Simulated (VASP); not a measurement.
Band gaps of GaP (zinc blende) from VASP (PAW), without and with spin-orbit coupling. Semilocal levels are at their own relaxed cell, hybrids and mBJ at PBE's; 0.00 means no gap at that level.  mBJ is a potential without an energy functional, so only the levels count.

The cell of the PBE run:

```xyz
2
Lattice="0.0000 2.7505 2.7505 2.7505 0.0000 2.7505 2.7505 2.7505 0.0000" Properties=species:S:1:pos:R:3 pbc="T T T"
Ga     0.0000     0.0000     0.0000
P      1.3752     1.3752     1.3752
```

```
level       gap without SOC (eV)  gap with SOC (eV)  shift (eV)
----------  --------------------  -----------------  ----------
PBE                         1.59                  …           …
mBJ (TB09)                  2.45                  …           …
```

Some entries are withheld; supply them.

- PBE, gap with SOC (eV): 1.56
- PBE, shift (eV): -0.03
- mBJ (TB09), gap with SOC (eV): 2.42
- mBJ (TB09), shift (eV): -0.03

Only levels that ran to the end are used. Left out are those held back, those with too coarse a band path, GW runs whose mesh misses a band edge, hybrids' fits of cells that aren't cubic and levels without matching references; a question may draw on a part of the rest.

The compound is GaP in the zinc blende structure.
